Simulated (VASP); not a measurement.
Elastic constants (GPa) of a crystal from PBEsol GGA, VASP's PBE PAW potentials (set 64) (VASP):

|  | xx | yy | zz | yz | xz | xy |
|---|---|---|---|---|---|---|
| xx | 542.3 | 101.6 | 3.8 | 0.0 | 0.0 | 0.0 |
| yy | 101.6 | 542.3 | 3.8 | 0.0 | 0.0 | 0.0 |
| zz | 3.8 | 3.8 | 418.0 | 0.0 | 0.0 | 0.0 |
| yz | 0.0 | 0.0 | 0.0 | 13.8 | 0.0 | 0.0 |
| xz | 0.0 | 0.0 | 0.0 | 0.0 | 13.8 | 0.0 |
| xy | 0.0 | 0.0 | 0.0 | 0.0 | 0.0 | 220.4 |

Finite-difference elastic constants of metals are sensitive to mesh and smearing; shear constants can be off by tens of GPa.

**Question.** Work out the Voigt, Reuss and Hill moduli, Young's modulus and Poisson's ratio.

**Answer.** All eigenvalues are positive (smallest 13.8 GPa), so the crystal is stable. K_V = (C11+C22+C33+2(C12+C13+C23))/9 = (1502.6 + 2×109.2)/9 = 191.2 GPa; G_V = (1502.6 − 109.2 + 3×248.0)/15 = 142.5 GPa. From the compliances, K_R = 183.7 GPa and G_R = 31.6 GPa. Hill: K = 187.5 GPa, G = 87.0 GPa, E = 9KG/(3K+G) = 226.1 GPa, ν = (3K−2G)/(2(3K+G)) = 0.299. K/G = 2.15, above Pugh's 1.75; universal anisotropy A^U = 17.59.

**Question.** With a density of 3.17 g/cm³, what are the mean sound speeds?

**Answer.** v_l = √((K+4G/3)/ρ) = 9.79 km/s and v_t = √(G/ρ) = 5.24 km/s. The crystal is AlB2 (AlB2 type), hexagonal.

The compound is AlB2 in the AlB2 type structure. It was relaxed first. The electron count is odd and the run is not spin-polarised, which forces a metal.
